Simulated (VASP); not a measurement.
An input for Quantum ESPRESSO's pw.x (written as the equivalent of a VASP run, and not itself run):

```
&CONTROL
  calculation = 'scf'
  pseudo_dir = './pseudo'
  outdir = './out'
  tprnfor = .true.
  tstress = .true.
/
&SYSTEM
  ibrav = 0
  nat = 2
  ntyp = 2
  ecutwfc = 94
  occupations = 'tetrahedra'
  input_dft = 'pbesol'
  nspin = 2
  starting_magnetization(1) = 0.36
  starting_magnetization(2) = -0.01
/
&ELECTRONS
  conv_thr = 7.3e-09
  electron_maxstep = 100
/
ATOMIC_SPECIES
  Cr 51.996 Cr.upf
  Te 127.600 Te.upf
CELL_PARAMETERS angstrom
    -0.0000000    2.8014707    2.8014707
     2.8014707    0.0000000    2.8014707
     2.8014707    2.8014707   -0.0000000
ATOMIC_POSITIONS crystal
  Cr   1.0000000  0.0000000  0.0000000
  Te   0.5000000  0.5000000  0.5000000
K_POINTS automatic
  13 13 13 0 0 0
```

Question: Write the VASP files for the same calculation (PBEsol).

Answer: Several could match; the one computed here: 
File POSCAR:
```
CrTe
1
   -0.0000000000     2.8014707285     2.8014707285
    2.8014707285     0.0000000000     2.8014707285
    2.8014707285     2.8014707285    -0.0000000000
Cr Te
1 1
Direct
  1.0000000000   0.0000000000   0.0000000000
  0.5000000000   0.5000000000   0.5000000000
```

### KPOINTS
```
K-points
0
Gamma
13 13 13
```

**INCAR**
```
! general
SYSTEM =CrTe
PREC   =Accurate
ENCUT  =400
LREAL  =.FALSE.
LASPH  =.TRUE.

! electronic loop
EDIFF  =1E-7
NELM   =100
ALGO   =Normal
LMAXMIX=4

! smearing
ISMEAR =-5

! functional
GGA    =PS

! spin
ISPIN  =2
MAGMOM =3.6 -0.1

! ions
ISIF   =2

! output
LWAVE  =.FALSE.
LCHARG =.TRUE.
LORBIT =11
NEDOS  =601
```

POTCAR, in this order: Cr_pv Te (PBE.64 set). Program: vasp_std.

Limits of the translation: the potentials are each code's own (VASP's PAW set, PseudoDojo norm-conserving files in pw.x), so ENCUT and ecutwfc are chosen apart and not converted; conv_thr bounds pw.x's estimated SCF error, while EDIFF bounds the energy change between steps; starting_magnetization is a fraction of the valence charge and MAGMOM a moment in μB, so they match only roughly.

The structure was generated: CrTe was put into the rock salt type (Fm-3m), which need not be its known phase. It was relaxed first, which changed the volume by -18 %.
